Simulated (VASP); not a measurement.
**2H-MoSSe monolayer: relaxation and electronic structure**

Wanted: how 2H-MoSSe monolayer relaxes, and what it costs to take an electron out.

Calculated with VASP 6.6.1; PBE with D3(BJ), no spin polarisation; plane waves and PAW (Se, Mo, S).

### 1. The structure

The cell holds 3 atoms: 1 Se, 1 Mo and 1 S. Cell: a = 3.250 Å, b = 3.250 Å, c = 21.393 Å, α = 90.0°, β = 90.0°, γ = 120.0°. Vacuum lies along c.

### 2. Surface relaxation

The sheet's cell relaxes in its plane with the atoms, while the vacuum is kept.

Input file INCAR:

```
SYSTEM = MoSeS
PREC = Normal
ENCUT = 400
EDIFF = 1E-05
NELM = 120
ISMEAR = -1
SIGMA = 0.05
LREAL = .FALSE.
ALGO = Fast
GGA = PE
IVDW = 12
NBANDS = 15
LORBIT = 11
LWAVE = .FALSE.
LCHARG = .FALSE.
KPAR = 2
IBRION = 2
NSW = 40
ISIF = 3
EDIFFG = -0.02
POTIM = 0.4
IDIPOL = 3
LDIPOL = .TRUE.
DIPOL = 0.5 0.5 0.502
LATTICE_CONSTRAINTS = .TRUE. .TRUE. .FALSE.
```

Input file POSCAR:

```
MoSeS
1.0
    3.2500000000      0.0000000000      0.0000000000
   -1.6250000000      2.8145825623      0.0000000000
    0.0000000000      0.0000000000     21.3930713782
Se Mo S
1 1 1
Direct
    0.3333333333      0.6666666667      0.4206969556
    0.0000000000      0.0000000000      0.5052301876
    0.3333333333      0.6666666667      0.5793030444
```

Input file KPOINTS:

```
Automatic mesh
0
Gamma
12 12 1
0 0 0
```

The projector-augmented-wave data sets are Se, Mo and S (PBE family, release 64).

On the command line:

```bash
mpirun -np 2 vasp_std
```

Planned after this: potential and states of the slab; the slab in a field, field -0.1; the slab in a field, field 0.1; derived quantities; slab, bad settings.

What does the calculation give for the ionisation potential of the clean slab?

The ionisation potential is 5.99 eV at the upper face and 5.23 eV at the lower. The atom that ends on top (S) moved inwards by 0.07 Å, counted from the mean of all atoms. Semilocal band edges put the ionisation potential too low and the gap too small.

```
ionisation potential of the clean slab           : 5.99 eV
polarisability per area of the slab or monolayer : 0.426 Å
```

The slab has a gap, so the level below the vacuum is counted from the highest filled level.

Measured cost of this study's runs, whether or not they are used above (VASP, PBE+D3(BJ), MoSeS, 3 atoms), all on 2 MPI ranks of AMD EPYC 9R14 (Zen 4), shared host:

| run | k-mesh | cutoff | runs | wall time |
| --- | --- | --- | --- | --- |
| cell relaxation | 12×12×1 | 400 eV | 1 | 32 s |
| SCF and DOS | 12×12×1 | 340 eV | 1 | 12 s |
| SCF | 12×12×1 | 340 eV | 2 | 8.6 to 9 s each |
| SCF (altered settings) | 1×1×1 | 340 eV | 1 | 3 s |

[Lines on the potential files, build, host, timing and source positions are cut from VASP's logs without a mark.]

[Logs are printed without paths, hosts, clocks, repeated set-up lines and the standing remarks that a program may print on its own settings, such as how far it seeks lower states.]

[Hosts, paths, dates, database ids (printed as entryN), source tags and the programs' standing remarks are cut or masked in the printed files.]

[Runs that stopped without an error message from VASP are left out.]

[In band tables of VASP the shares of atoms and orbitals are scaled to a sum of 1 inside the atoms' spheres.]
